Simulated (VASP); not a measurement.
A cell of Mg (hcp) near equilibrium:

```xyz
2
Lattice="1.6052 -2.7803 0.0000 1.6052 2.7803 0.0000 0.0000 0.0000 5.1135" Properties=species:S:1:pos:R:3 pbc="T T T"
Mg     1.6052     0.9268     1.2784
Mg     1.6052    -0.9268     3.8352
```

These are PBE GGA, VASP's PBE PAW potentials (set 64) (plane waves; VASP) values and carry that method's errors.

```json
[
 {"run": "as it is", "ΔE (meV/atom)": "0.0", "σxx": "0.03", "σyy": "0.03", "σzz": "0.06", "largest shear component, with its sign (GPa)": "0.00", "largest force (eV/Å)": "0.000"},
 {"run": "after one change", "ΔE (meV/atom)": "0.5", "σxx": "0.04", "σyy": "0.04", "σzz": "0.08", "largest shear component, with its sign (GPa)": "0.00", "largest force (eV/Å)": "0.076"}
]
```
Stress is in GPa, positive when the cell is compressed.

Question: Which change was made?
(A) atom 2 (Mg) moved by 0.200 Å along y
(B) uniaxial strain of -4.0 % along z
(C) atom 1 (Mg) moved by 0.025 Å along z
(D) uniaxial strain of +2.0 % along y

Answer: C, atom 1 (Mg) moved by 0.025 Å along z

The compound is Mg in the hcp structure.
